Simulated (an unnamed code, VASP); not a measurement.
# Cross-check of TiTe2 between VASP and the unnamed code, part 2 of 2

Aim: how closely do two programs agree when they are given the same cell, functional and k mesh? The cell is taken from a series of runs on this material, whose earlier steps may have relaxed, scaled, displaced or heated it; both programs get it as it stands.

VASP 6.6.1 and the unnamed code.

So far: The structure; VASP: zone-centre phonons, PBE, pair 1.

## 3. The unnamed code: zone-centre phonons, PBE, pair 1

Level of this step: the unnamed code beside VASP: Kohn-Sham DFT, plane waves, PBE (unnamed code).

The unnamed code runs on its PAW soft_1 files.

The same cell, functional, mesh and smearing now go to the unnamed code, which takes its cutoff from its data sets.

input.yaml

```yaml
crystal:
  lattice:
    - [3.6729112144, 0.0, 0.0]
    - [-1.8364556072, 3.2457494057, 0.0]
    - [0.0, 0.0, 31.0]
  atoms:
    - { symbol: Ti, position: [0.3356562825, 0.6713125649, 0.3225806452] }
    - { symbol: Te, position: [0.6655051921, 0.3310103841, 0.380582819] }
    - { symbol: Te, position: [0.6655051921, 0.3310103841, 0.2645784713] }
  periodic: [true, true, false]
kpoints:
  mp_grid: { grid: [12, 12, 1] }
hamiltonian:
  xc: pbe
  pseudopotentials: { kind: paw, paw: { folder: soft_1 } }
scf:
  occupations: { method: gaussian, width: 0.01 }
output:
  eigenvalues: true
phonons:
  method: dfpt
```

Launch:

```bash
dft run input.yaml --threads 4 --pin off --max-ram 16384MiB --backend cpu --events-out ev --progress --plain --runs-dir out
```

Numbers of over 12 decimals in the logs are rounded to 6 here.

The log of the run:

```text
Warning: crystal.symmetry: narrowed to the stabiliser of the run's FFT grids — unitary ops 4 → 2. A phonons.method: dfpt run fills in the rows of the dynamical matrix that it does not solve by its symmetry operations, which is exact only for operations that map its FFT grids onto themselves: filled in by any other, the frequencies could depend on the order in which like atoms are typed, or, by more than the grids' own error, on where the crystal sits among the grids' points. Excluded: 2 operations. The run can therefore solve more perturbations, solve them on more k-points, or both, and cost more. [rest of the remark cut]
Engine: dft, aarch64-unknown-linux-gnu
Pseudopotentials: kind: paw
Pseudopotential: Ti, paw, valence charge 12, recommended cutoff 420 eV (normal), soft_1/Ti.paw
Pseudopotential: Te, paw, valence charge 16, recommended cutoff 420 eV (normal), soft_1/Te.paw
Functional definition: PBE
  parameter kappa = 0.804
  parameter beta = 0.066725
  exchange = pbe_x(kappa = kappa, mu = beta*pi^2/3)
  correlation = pbe_c(beta = beta)
Crystal: 3 atoms, lattice volume = 369.562 Å³
Basis set: ecut = 420 eV, 7243 PW (Γ), exchange–correlation on 50×50×432 points (8 copies of the dense FFT grid, shifted against one another)
Bands: 27, of which v1, the nominal top of the filled ones, is band 22 counted from 1 (21 counted from 0)
Symmetry: 4 space group operations
k-points: 43 of 144 (irreducible under 2 space group operations, time reversal used)
Non-local potential: Ti, projectors of the file, l = 0: 3, l = 1: 2, l = 2: 3, l = 3: 1
Non-local potential: Te, projectors of the file, l = 0: 2, l = 1: 2, l = 2: 2, l = 3: 1
PAW form: soft (Blöchl's): semilocal exchange-correlation on the pseudo side does not see the compensation charge
PAW one-centre angular grid: Ti, 590 points (default); XC on 64 Gauss nodes
PAW one-centre angular grid: Te, 590 points (default); XC on 64 Gauss nodes
Initial density: superposition of atomic densities (neutral atoms: chi_scale 0, normalization atom)
Initial wavefunctions: pseudopotential atomic-orbital guess
Functional: x = pbe(κ = 0.804, μ = 0.219515), c = pbe(β = 0.066725)
SCF iter   1: F=—  HF=-16461.817722 eV  |F-HF|=—  |Δ(HF+E_count)|=         —  Δρ=1.43e-2  dr2=1.46e0  ethr=3.10e-3  ⟨swp⟩=16.2  Hψ=8504  notcnv=0
preconditioner: auto → LDOS  [insulator: Δε(μ)=0.048 eV  Ē_g=6.183 eV  σ=0.010 eV  W_gap=0.64  n_scr=18 (ndim 8)  ℏωp=7.7 eV  f_vac=0.744  D(μ)=2.14/eV (n_scr^D=10)  ε∞_Penn≈2.6  β→1.0]
SCF iter   2: F=—  HF=-16461.771598 eV  |F-HF|=—  |Δ(HF+E_count)|=   4.61e-2  Δρ=9.44e-3  dr2=1.63e0  ethr=3.10e-3  ⟨swp⟩=4.4  Hψ=3303  notcnv=0  defer=41
SCF iter   3: F=—  HF=-16461.545185 eV  |F-HF|=—  |Δ(HF+E_count)|=   2.26e-1  Δρ=2.68e-3  dr2=6.66e-2  ethr=3.10e-3  ⟨swp⟩=4.3  Hψ=2595  notcnv=0  defer=41
SCF iter   4: F=—  HF=-16461.537665 eV  |F-HF|=—  |Δ(HF+E_count)|=   7.52e-3  Δρ=1.10e-3  dr2=6.93e-3  ethr=1.51e-4  ⟨swp⟩=3.5  Hψ=2321  notcnv=0  defer=41
SCF iter   5: F=—  HF=-16461.537093 eV  |F-HF|=—  |Δ(HF+E_count)|=   5.72e-4  Δρ=3.72e-4  dr2=4.46e-4  ethr=1.58e-5  ⟨swp⟩=4.2  Hψ=2652  notcnv=0  defer=41
SCF iter   6: F=—  HF=-16461.537127 eV  |F-HF|=—  |Δ(HF+E_count)|=   3.44e-5  Δρ=1.04e-4  dr2=3.06e-5  ethr=1.01e-6  ⟨swp⟩=3.5  Hψ=2723  notcnv=0  defer=41
SCF iter   7: F=—  HF=-16461.537166 eV  |F-HF|=—  |Δ(HF+E_count)|=   3.92e-5  Δρ=3.76e-5  dr2=8.14e-6  ethr=6.95e-8  ⟨swp⟩=3.5  Hψ=2378  notcnv=0  defer=41
SCF iter   8: F=—  HF=-16461.537169 eV  |F-HF|=—  |Δ(HF+E_count)|=   2.24e-6  Δρ=8.23e-6  dr2=3.50e-7  ethr=1.85e-8  ⟨swp⟩=3.7  Hψ=2359  notcnv=0  defer=41
SCF iter   9: F=—  HF=-16461.537228 eV  |F-HF|=—  |Δ(HF+E_count)|=   5.96e-5  Δρ=2.36e-6  dr2=2.38e-8  ethr=7.96e-10  ⟨swp⟩=3.8  Hψ=2481  notcnv=0  defer=41
SCF iter  10: F=—  HF=-16461.537228 eV  |F-HF|=—  |Δ(HF+E_count)|=   4.13e-8  Δρ=8.02e-7  dr2=2.65e-9  ethr=5.41e-11  ⟨swp⟩=2.9  Hψ=2279  notcnv=0  defer=41
SCF iter  11: F=—  HF=-16461.537228 eV  |F-HF|=—  |Δ(HF+E_count)|=   5.83e-9  Δρ=1.62e-7  dr2=8.87e-11  ethr=6.02e-12  ⟨swp⟩=3.0  Hψ=2377  notcnv=0  defer=41
SCF iter  12: F=-16461.537228 eV  HF=-16461.537228 eV  |F-HF|=3.24e-10  |Δ(HF+E_count)|=   1.41e-9  Δρ=4.75e-8  dr2=7.81e-12  ethr=1.00e-12  ⟨swp⟩=21.5  Hψ=8870  notcnv=0
SCF 1 converged in 12 iterations: F = -16461.537228 eV  dr2 = 7.81e-12
  greatest PAW one-centre occupation: 0.999 electrons in one spin orbital (limit 2), on the Ti atom at site 0 (counted from 0), in its partial waves of l = 0
DFPT response loops at Γ: preconditioner auto → none (partly filled bands, converged f_vac=0.749); β = 0.50; Broyden in place of MSR1
SCF converged after 12 iterations
Free energy (F): -16461.537228 eV
Harris-Foulkes:  -16461.537228 eV  (|F-HF|=3.24e-10)
Internal energy: -16461.537122 eV  (E = F + TS)
E sigma→0 (E₀):  -16461.537175 eV
Entropy (-TS):   -0.000106 eV (-0.035 meV/atom)
Fermi energy:    -5.152504 eV
--- Per-component energies (eV) ---
  E_band       = -1329.852976
  E_kinetic    = 624.240200
  E_local      = -90688.094309  (includes V_loc(G=0)·N_el)
  E_nonlocal   = 193.654246
  E_hartree    = 44928.228625
  E_xc         = -360.384819
  E_vxc        = -348.378457  (∫ρ·V_xc dr)
  E_paw        = -10385.885205  (= ΣΔE_a)
  E_vpaw       = -967.732230  (= ΣTr[D̂ρ^β])
  E_aug_tail   = 0.000107  (compensation charges beyond the density's cutoff)
  E_ewald      = 39226.704032
  E_smearing   = -0.000106  (= −TS)
  E_closure    = -0.000000  (closes the sum)
  Σ components = -16461.537228   (vs F -16461.537228, Δ=0.00e0)
--- Band table (eV; the first three rows and the last of 43) ---
  k-point 0: bands = [... 18 lower, -5.9892, -5.8721, -5.2896, -5.1323, -4.4302, -2.3939, -2.3693, -2.3374, ... 1 higher]
  k-point 1: bands = [... 18 lower, -6.2423, -5.8379, -5.4044, -5.2431, -4.4620, -2.6889, -2.6755, -2.3118, ... 1 higher]
  k-point 2: bands = [... 18 lower, -6.5768, -5.7554, -5.7443, -5.5138, -4.6012, -3.1491, -2.9883, -2.6583, ... 1 higher]
  k-point 42: bands = [... 18 lower, -7.8092, -7.3189, -7.2177, -5.9016, -4.6700, -3.3909, -3.2807, -2.9104, ... 1 higher]
--- Phonons (Γ-DFPT): 9 representative perturbations + reference, on 43 of 144 k-points (Σ response iterations 51) ---
  ASR residual: 1.375e-4 → 0.000e0 eV/Å²; symmetrization residual: 5.008e-5 eV/Å²
  The last average, over the group as it would stand without the narrowing to the FFT grids, took up to 7.341e-6 eV/Å² of the zone centre's force constants
  ASR residual per site (eV/Å²): 1.38e-4 3.35e-5 4.32e-5
  Γ frequencies (cm⁻¹): 0.00 0.00 0.00 56.47 61.95 147.38 152.13 188.22 259.81
  non-analytic LO–TO correction: not included (Born effective charges unavailable; polar crystals: no LO–TO splitting at Γ)
```

The job ended after 2.8 min (4 threads of Arm Neoverse V1, shared host; peak memory 1.8 GiB).

## 4. Side by side

Known differences besides the potentials themselves: the unnamed code cuts the interaction across the vacuum, VASP repeats the sheet without a dipole correction; the data sets hold 44 valence electrons in the unnamed code (on its PAW soft_1 files) and 24 in VASP; the cutoff is 420 eV in the unnamed code and 500 eV in VASP. Total energies have different zeros and are not compared.

Both answers:

```
             quantity  unnamed  VASP  difference
optical mode 1 (cm⁻¹)    56.5   56.3     +0.35 %
optical mode 2 (cm⁻¹)    62.0   61.9     +0.10 %
optical mode 3 (cm⁻¹)   147.4  147.5     -0.07 %
optical mode 4 (cm⁻¹)   152.1  153.1     -0.64 %
optical mode 5 (cm⁻¹)   188.2  178.2     +5.64 %
optical mode 6 (cm⁻¹)   259.8  259.8     +0.02 %
```

Modes are paired by rising frequency, not by their patterns, so a pair may set unlike modes beside each other; they are those without the splitting of longitudinal modes. Where the cell holds vacuum, a pressure given here is an average over it and none of the material.

## 5. The unnamed code: zone-centre phonons, PBE, pair 2

Second derivatives magnify differences that forces hide, and they need a tight electronic threshold.

The cell is taken from a series of runs on this material, whose earlier steps may have relaxed, scaled, displaced or heated it; both programs get it as it stands.

input.yaml, the sections that differ from step 3:

```yaml
crystal:
  lattice:
    - [3.7478685862, 0.0, 0.0]
    - [-1.8739342931, 3.1808344175, 0.0]
    - [0.0, 0.0, 31.0]
  atoms:
    - { symbol: Ti, position: [0.3314435065, 0.6628870129, 0.3225806452] }
    - { symbol: Te, position: [0.6676115801, 0.3352231602, 0.3805561986] }
    - { symbol: Te, position: [0.6676115801, 0.3352231602, 0.2646050918] }
  periodic: [true, true, false]
# kpoints, hamiltonian, scf, output, phonons: as in step 3
```

The log of the run:

```text
[...]
Crystal: 3 atoms, lattice volume = 369.562 Å³
Basis set: ecut = 420 eV, 7259 PW (Γ), exchange–correlation on 54×54×432 points (8 copies of the dense FFT grid, shifted against one another)
Bands: 27, of which v1, the nominal top of the filled ones, is band 22 counted from 1 (21 counted from 0)
Symmetry: 4 space group operations
[...]
k-point 2: bands = [... 18 lower, -6.5120, -5.8851, -5.6907, -5.6536, -4.5556, -3.0486, -3.0148, -2.8190, ... 1 higher]
  k-point 42: bands = [... 18 lower, -7.8472, -7.3716, -7.2194, -5.9541, -4.6167, -3.4608, -3.3101, -2.8981, ... 1 higher]
[...]
ASR residual: 8.490e-5 → 0.000e0 eV/Å²; symmetrization residual: 5.335e-5 eV/Å²
[...]
ASR residual per site (eV/Å²): 7.75e-5 8.45e-5 8.49e-5
  Γ frequencies (cm⁻¹): 0.00 0.00 0.00 56.39 61.05 128.47 150.11 175.12 261.50
[...]
[key lines of the parts left out:]
SCF converged after 12 iterations
Free energy (F): -16461.537250 eV
Fermi energy:    -5.139551 eV
```

Elapsed: 2.4 min, on 4 threads of Arm Neoverse V1, shared host; peak memory 1.8 GiB.

## 6. VASP: zone-centre phonons, PBE, pair 2

The same cell, functional, mesh and smearing now go to VASP, with its own data sets.

INCAR

```
SYSTEM = TiTe2
PREC = Accurate
ENCUT = 500
EDIFF = 1E-08
NELM = 120
ISMEAR = 0
SIGMA = 0.01
LREAL = .FALSE.
ALGO = Normal
GGA = PE
NBANDS = 18
LASPH = .TRUE.
LORBIT = 11
LWAVE = .FALSE.
LCHARG = .FALSE.
ISIF = 2
IBRION = 8
GGA_COMPAT = .FALSE.
NELMDL = -8
KPAR = 2
```

POSCAR

```
TiTe2
1.0
    3.7478685862      0.0000000000      0.0000000000
   -1.8739342931      3.1808344175      0.0000000000
    0.0000000000      0.0000000000     31.0000000000
Ti Te
1 2
Direct
    0.3314435065      0.6628870129      0.3225806452
    0.6676115801      0.3352231602      0.3805561986
    0.6676115801      0.3352231602      0.2646050918
```

KPOINTS

```
Automatic mesh
0
Gamma
12 12 1
0 0 0
```

Potentials, in the order of the species: Ti_sv and Te (PBE family, release 64).

Launch:

```bash
mpirun -np 2 vasp_std
```

The log of the run:

```text
[... set-up lines as in an earlier step ...]
 entering main loop
       N       E                     dE             d eps       ncg     rms          rms(c)
DAV:   1     0.146665742693E+03    0.14667E+03   -0.99084E+03  1908   0.937E+02
DAV:   2     0.111537987249E+01   -0.14555E+03   -0.14331E+03  2116   0.218E+02
DAV:   3    -0.169639499910E+02   -0.18079E+02   -0.18006E+02  2930   0.704E+01
DAV:   4    -0.180395890308E+02   -0.10756E+01   -0.10711E+01  2108   0.167E+01
[...]
DAV:  31    -0.158733038795E+02   -0.56588E-07   -0.69667E-11  1242   0.191E-04    0.628E-05
DAV:  32    -0.158733039064E+02   -0.26866E-07    0.51571E-10  1038   0.838E-05    0.562E-05
DAV:  33    -0.158733039086E+02   -0.22010E-08    0.78535E-10   898   0.468E-05
   1 F= -.15873304E+02 E0= -.15873273E+02  d E =-.616493E-04
 Linear response reoptimize wavefunctions to high precision
DAV:   1    -0.158733039110E+02   -0.24247E-08    0.78527E-10  1064   0.389E-05
DAV:   2    -0.158733039110E+02    0.20009E-10    0.81792E-10   894   0.142E-05
 Linear response DOF=           6
 Linear response progress:
[...]
RMM:  13    -0.410684030404E-01   -0.56143E-07   -0.71347E-08  4187   0.178E-04    0.115E-05
RMM:  14    -0.410684224389E-01   -0.19398E-07    0.42862E-08  4178   0.955E-05    0.765E-06
RMM:  15    -0.410684237872E-01   -0.13483E-08   -0.58787E-08  4060   0.538E-05    0.219E-06
 first order change of Fermi-energy   0.32968E+00
 force on displaced ion       2 direction 2 :  -0.000  -1.386   0.204
 Linear response progress:
  Degree of freedom:   6/  6
       N       E                     dE             d eps       ncg     rms          rms(c)
RMM:   1    -0.828546321518E-01   -0.82855E-01    0.37004E-02  3628   0.122E+00
RMM:   2    -0.816157692498E-01    0.12389E-02   -0.47617E-03  3375   0.340E-01    0.117E-01
RMM:   3    -0.818194130386E-01   -0.20364E-03   -0.10001E-03  3001   0.229E-01    0.129E-01
RMM:   4    -0.816359670875E-01    0.18345E-03   -0.41697E-04  2987   0.167E-01    0.524E-02
[...]
RMM:  16    -0.817240372443E-01   -0.36534E-07   -0.75308E-08  3869   0.112E-04    0.139E-05
RMM:  17    -0.817240554625E-01   -0.18218E-07   -0.39695E-08  3984   0.628E-05    0.812E-06
RMM:  18    -0.817240583846E-01   -0.29221E-08   -0.23116E-08  3925   0.408E-05    0.125E-05
 first order change of Fermi-energy   0.66947E+00
 force on displaced ion       2 direction 3 :  -0.000   0.232  -7.503
 Linear response finished
```

Hardware: 2 MPI ranks of Intel Xeon Platinum 8488C (Sapphire Rapids), shared host.

OUTCAR, selected parts (step 6):

```text
  Total        0.3008337      0.8160864      0.0399774      0.0000000      0.0000000      0.0000000
  in kB        1.3042175      3.5380146      0.1733157      0.0000000      0.0000000      0.0000000
  external PRESSURE =       1.6718493 kB  Pullay stress =       0.0000000 kB

 POSITION                                       TOTAL-FORCE (eV/Angst)
 -----------------------------------------------------------------------------------
      0.00000      2.10853     10.00000        -0.000000     -0.001380      0.000000
      1.87393      1.06629     11.79724         0.000000      0.000690      0.014855
      1.87393      1.06629      8.20276         0.000000      0.000690     -0.014855
 -----------------------------------------------------------------------------------
    total drift:                               -0.000000     -0.000233     -0.000014

[... 1 part as in an earlier step ...]

[... 1 further part left out ...]
```

## 7. Differences

What differs besides the data sets and the points named for the pairs above, as far as they apply: the data sets hold 44 valence electrons in the unnamed code (on its PAW soft_1 files) and 24 in VASP. Total energies have different zeros and are not compared.

Compared:

```csv
quantity,unnamed code,VASP,difference
optical mode 1 (cm⁻¹),56.4,56.3,+0.21 %
optical mode 2 (cm⁻¹),61.0,60.9,+0.26 %
optical mode 3 (cm⁻¹),128.5,125.9,+2.02 %
optical mode 4 (cm⁻¹),150.1,150.1,-0.02 %
optical mode 5 (cm⁻¹),175.1,175.9,-0.45 %
optical mode 6 (cm⁻¹),261.5,261.2,+0.11 %
```

Our record labels this cell a metal in VASP alone; each run is judged by its own test, so with a small gap or wide smearing the label says little about the levels. Modes are paired by rising frequency, not by their patterns, so a pair may set unlike modes beside each other; they are those without the splitting of longitudinal modes. Where the cell holds vacuum, a pressure given here is an average over it and none of the material.

## 8. What came out

```json
{"r.m.s. difference of the optical zone-centre modes, each program's sorted by frequency (zone-centre phonons, PBE, pair 1)": "4.1 cm⁻¹", "difference in optical mode 5 (zone-centre phonons, PBE, pair 1)": "+5.6 %", "r.m.s. difference of the optical zone-centre modes, each program's sorted by frequency (zone-centre phonons, PBE, pair 2)": "1.1 cm⁻¹", "difference in optical mode 3 (zone-centre phonons, PBE, pair 2)": "+2.0 %"}
```

**Reading.** The r.m.s. difference of the optical zone-centre modes, each program's sorted by frequency is 4.1 cm⁻¹ (zone-centre phonons, PBE, pair 1). The data sets hold unlike numbers of valence electrons (44 in the unnamed code and 24 in VASP), so part of the differences may come from the potentials. Among the rows given in per cent, the largest difference of the zone-centre phonons, PBE, pair 1 pair is in optical mode 5, +5.6 %. Among the rows given in per cent, the largest difference of the zone-centre phonons, PBE, pair 2 pair is in optical mode 3, +2.0 %. Such differences can come from data sets, numerical settings and the points named under the comparisons, not from the functional's error against experiment.

[Lines on the potential files, build, host, timing and source positions are cut from VASP's logs without a mark.]

[Logs are printed without paths, hosts, clocks, repeated set-up lines and the standing remarks that a program may print on its own settings, such as how far it seeks lower states.]

[Hosts, paths, dates, database ids (printed as entryN), source tags and the programs' standing remarks are cut or masked in the printed files.]

[VASP runs that did not converge can be left out without a line of their own.]
